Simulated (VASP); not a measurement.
Output of a VASP run:

OUTCAR:
```
 ion  position               nearest neighbor table
   1  0.333  0.500  0.338-   3 4.35   2 4.35   2 4.35
   2  0.667  0.000  0.419-   4 4.35   3 4.35   3 4.35   1 4.35   1 4.35
   3  0.000  0.500  0.500-   1 4.35   5 4.35   4 4.35   2 4.35   2 4.35   4 4.35
   4  0.333  0.000  0.581-   2 4.35   3 4.35   3 4.35   5 4.35   5 4.35
   5  0.667  0.500  0.662-   3 4.35   4 4.35   4 4.35
  LATTYP: Found a simple orthorhombic cell.
 ALAT       =     4.3536587045
 B/A-ratio  =     1.6329929651
 C/A-ratio  =     5.8073223648
 Subroutine PRICEL returns:
 Original cell was already a primitive cell.
 Subroutine GETGRP returns: Found  4 space group operations
The static configuration has the point symmetry C_2h.
The dynamic configuration has the point symmetry C_2h.
 Subroutine INISYM returns: Found  4 space group operations
 Subroutine IBZKPT returns following result:
 Found     12 irreducible k-points:

 Following reciprocal coordinates:
            Coordinates               Weight
  0.000000  0.000000  0.000000      1.000000
  0.142857  0.000000  0.000000      2.000000
  0.285714  0.000000  0.000000      2.000000
  0.428571  0.000000  0.000000      2.000000
  0.000000  0.250000  0.000000      2.000000
  0.142857  0.250000  0.000000      4.000000
  0.285714  0.250000  0.000000      4.000000
  0.428571  0.250000  0.000000      4.000000
  0.000000  0.500000  0.000000      1.000000
  0.142857  0.500000  0.000000      2.000000
  0.285714  0.500000  0.000000      2.000000
  0.428571  0.500000  0.000000      2.000000
   k-points           NKPTS =     12   k-points in BZ     NKDIM =     12   number of bands    NBANDS=     30
   number of dos      NEDOS =    301   number of ions     NIONS =      5
   total plane-waves  NPLWV = 108864
   dimension x,y,z NGX =    24 NGY =   36 NGZ =  126
   dimension x,y,z NGXF=    48 NGYF=   72 NGZF=  252
   ions per type =               5
   PREC   = normal    normal or accurate (medium, high low for compatibility)
   ISTART =      0    job   : 0-new  1-cont  2-samecut
   ICHARG =      2    charge: 1-file 2-atom 10-const
   ISPIN  =      1    spin polarized calculation?
   LNONCOLLINEAR =      F non collinear calculations
   LSORBIT =      F    spin-orbit coupling
   INIWAV =      1    electr: 0-lowe 1-rand  2-diag
   ENCUT  =  400.0 eV  29.40 Ry    5.42 a.u.   7.10 11.59 41.23*2*pi/ulx,y,z
   NELM   =    100;   NELMIN=  4; NELMDL= -5     # of ELM steps
   EDIFF  = 0.1E-04   stopping-criterion for ELM
   LREAL  =      F    real-space projection
   NLSPLINE    = F    spline interpolate recip. space projectors
   LMAXMIX     =    4 max onsite mixed and CHGCAR
   VOSKOWN=      0    Vosko Wilk Nusair interpolation
   EDIFFG = -.3E-01   stopping-criterion for IOM
   NSW    =     50    number of steps for IOM
   NBLOCK =      1;   KBLOCK =     50    inner block; outer block
   IBRION =      2    ionic relax: 0-MD 1-quasi-New 2-CG
   NFREE  =      1    steps in history (QN), initial steepest desc. (CG)
   ISIF   =      2    stress and relaxation
   ISYM   =      2    0-nonsym 1-usesym 2-fastsym
   TEIN   =    0.0    initial temperature
   TEBEG  =    0.0;   TEEND  =   0.0 temperature during run
   SMASS  =  -3.00    Nose mass-parameter (am)
   PSTRESS=    0.0 pullay stress
   NELECT =      50.0000    total number of electrons
   EFERMI =   0.00;   METHOD = LEGACY
   ISMEAR =     1;   SIGMA  =   0.10  broadening in eV -4-tet -1-fermi 0-gaus
   IALGO  =     38    algorithm
   LDIAG  =      T    sub-space diagonalisation (order eigenvalues)
   IMIX   =      4    mixing-type and parameters
     AMIX     =   0.40;   BMIX     =  1.00
     AMIX_MAG =   1.60;   BMIX_MAG =  1.00
     AMIN     =   0.10
   GGA     = PE    functional components
   VOSKOWN =     0    Vosko Wilk Nusair interpolation
   LHFCALC =     F    Hartree Fock is set to
   LHFONE  =     F    Hartree Fock one center treatment
   AEXX    =    0.0000 exact exchange contribution
   IVDW    =     0    specifies the selected vdW correction
   LEPSILON=     F    determine dielectric tensor
...
```

**OSZICAR**
```
...
DAV:   5    -0.808305265803E+01   -0.10872E-03   -0.76789E-04  1024   0.109E-01    0.262E-02
DAV:   6    -0.808307267189E+01   -0.20014E-04   -0.89758E-05   852   0.294E-02    0.184E-02
DAV:   7    -0.808308850529E+01   -0.15833E-04   -0.68640E-05   976   0.342E-02    0.482E-03
DAV:   8    -0.808309674657E+01   -0.82413E-05   -0.55284E-06   570   0.875E-03
   5 F= -.80830967E+01 E0= -.80841333E+01  d E =-.612305E-01
       N       E                     dE             d eps       ncg     rms          rms(c)
DAV:   1    -0.755153887867E+01    0.53155E+00   -0.17957E+02   720   0.569E+01    0.206E+00
DAV:   2    -0.804748898043E+01   -0.49595E+00   -0.58280E+00   720   0.110E+01    0.767E-01
DAV:   3    -0.808021116769E+01   -0.32722E-01   -0.38855E-01  1184   0.227E+00    0.394E-01
DAV:   4    -0.807975809658E+01    0.45307E-03   -0.91655E-03   968   0.384E-01    0.216E-01
DAV:   5    -0.807994816705E+01   -0.19007E-03   -0.52860E-03  1040   0.297E-01    0.676E-02
DAV:   6    -0.808001769608E+01   -0.69529E-04   -0.52440E-04   968   0.724E-02    0.538E-02
DAV:   7    -0.808003177325E+01   -0.14077E-04   -0.32124E-04   984   0.804E-02    0.133E-02
DAV:   8    -0.808005251777E+01   -0.20745E-04   -0.37795E-05   848   0.247E-02    0.717E-03
DAV:   9    -0.808008110003E+01   -0.28582E-04   -0.18150E-05   680   0.143E-02    0.431E-03
DAV:  10    -0.808009754635E+01   -0.16446E-04   -0.49247E-06   558   0.882E-03    0.205E-03
DAV:  11    -0.808011759920E+01   -0.20053E-04   -0.84319E-06   616   0.523E-03    0.132E-03
DAV:  12    -0.808012724540E+01   -0.96462E-05   -0.21671E-06   558   0.327E-03
   6 F= -.80801272E+01 E0= -.80810017E+01  d E =-.582610E-01
       N       E                     dE             d eps       ncg     rms          rms(c)
DAV:   1    -0.794325944545E+01    0.13686E+00   -0.59719E+01   720   0.327E+01    0.120E+00
DAV:   2    -0.808254796015E+01   -0.13929E+00   -0.16698E+00   728   0.590E+00    0.437E-01
DAV:   3    -0.809262800223E+01   -0.10080E-01   -0.11797E-01  1184   0.124E+00    0.208E-01
DAV:   4    -0.809279280768E+01   -0.16481E-03   -0.27478E-03   978   0.189E-01    0.114E-01
DAV:   5    -0.809291914960E+01   -0.12634E-03   -0.94296E-04  1048   0.131E-01    0.291E-02
DAV:   6    -0.809293137002E+01   -0.12220E-04   -0.10921E-04   882   0.345E-02    0.206E-02
DAV:   7    -0.809293443737E+01   -0.30673E-05   -0.49578E-05   840   0.326E-02
   7 F= -.80929344E+01 E0= -.80943820E+01  d E =-.710682E-01
       N       E                     dE             d eps       ncg     rms          rms(c)
DAV:   1    -0.809037310866E+01    0.25583E-02   -0.12779E+00   720   0.476E+00    0.175E-01
DAV:   2    -0.809294222594E+01   -0.25691E-02   -0.31402E-02   740   0.811E-01    0.605E-02
DAV:   3    -0.809313947954E+01   -0.19725E-03   -0.23024E-03  1184   0.161E-01    0.247E-02
DAV:   4    -0.809314751075E+01   -0.80312E-05   -0.46413E-05   752   0.221E-02
   8 F= -.80931475E+01 E0= -.80946320E+01  d E =-.712813E-01
       N       E                     dE             d eps       ncg     rms          rms(c)
DAV:   1    -0.809284230541E+01    0.29717E-03   -0.14450E-01   720   0.160E+00    0.577E-02
DAV:   2    -0.809313559052E+01   -0.29329E-03   -0.35554E-03   752   0.272E-01    0.187E-02
DAV:   3    -0.809315454955E+01   -0.18959E-04   -0.24651E-04  1184   0.539E-02    0.722E-03
DAV:   4    -0.809315512318E+01   -0.57363E-06   -0.32889E-06   540   0.718E-03
   9 F= -.80931551E+01 E0= -.80946345E+01  d E =-.712889E-01
```

File OUTCAR:
```
------------------------ aborting loop because EDIFF is reached ----------------------------------------
  FORCE on cell =-STRESS in cart. coord.  units (eV):
  Direction    XX          YY          ZZ          XY          YZ          ZX
  --------------------------------------------------------------------------------------
  Total        0.6154692     -0.8325532     -0.1020695      0.0000000      0.0000000      0.1131048
  in kB        1.2600667     -1.7045086     -0.2089696      0.0000000      0.0000000      0.2315625
  external PRESSURE =      -0.2178038 kB  Pullay stress =       0.0000000 kB
  volume of cell :      782.57
      direct lattice vectors                 reciprocal lattice vectors
     4.353658704  0.000000000  0.000000000     0.229691868  0.000000000  0.000000000
     0.000000000  7.109494037  0.000000000     0.000000000  0.140656986  0.000000000
     0.000000000  0.000000000 25.283099563     0.000000000  0.000000000  0.039552113
 POSITION                                       TOTAL-FORCE (eV/Angst)
 -----------------------------------------------------------------------------------
      1.27563      3.55475      8.64215        -0.009798      0.000000      0.024929
      3.13909      0.00000     10.64913        -0.008305     -0.000000     -0.027469
      0.00000      3.55475     12.64155         0.000000      0.000000      0.000000
      1.21457      0.00000     14.63397         0.008305      0.000000      0.027469
      3.07803      3.55475     16.64095         0.009798     -0.000000     -0.024929
 -----------------------------------------------------------------------------------
    total drift:                                0.000000      0.000000     -0.000000
  FREE ENERGIE OF THE ION-ELECTRON SYSTEM (eV)
  ---------------------------------------------------
  free  energy   TOTEN  =        -8.0931551232 eV

  energy  without entropy=       -8.0975931751  energy(sigma->0) =       -8.09463447

 reached required accuracy - stopping structural energy minimisation
```
(Selected blocks of OUTCAR.)

### POSCAR
```
Ba(211) slab
1
    4.3536587045     0.0000000000    -0.0000000000
    0.0000000000     7.1094940368    -0.0000000000
    0.0000000000    -0.0000000000    25.2830995634
Ba
5
Direct
  0.3333330000   0.5000000000   0.3376520000
  0.6666670000   0.0000000000   0.4188260000
  0.0000000000   0.5000000000   0.5000000000
  0.3333330000   0.0000000000   0.5811740000
  0.6666670000   0.5000000000   0.6623480000
```

Question: Write an INCAR and KPOINTS that could have produced this output.

Answer: Several could match; the one computed here: the input of the run itself, PBE GGA, plane waves, VASP's PBE PAW potentials (set 64).

File KPOINTS:
```
Automatic mesh
0
Gamma
7 4 1
0 0 0
```

**INCAR**
```
# general
SYSTEM  = Ba(211) slab
PREC    = Normal
ENCUT   = 400
LREAL   = .False.
LASPH   = .True.

# electronic loop
EDIFF   = 1E-5
NELM    = 100
NELMIN  = 4
ALGO    = Normal
LMAXMIX = 4

# smearing
ISMEAR  = 1
SIGMA   = 0.1

# functional
GGA     = PE

# ions
IBRION  = 2
NSW     = 50
ISIF    = 2
EDIFFG  = -0.03

# output
LWAVE   = .True.
LCHARG  = .False.

# other
LDIPOL  = .True.
IDIPOL  = 3
DIPOL   = 0.5 0.5 0.5
```

POTCAR, in this order: Ba_sv (PBE.64 set). Program: vasp_std.

The cell is a thin slab with vacuum, built from Ba (bcc): (211) face.
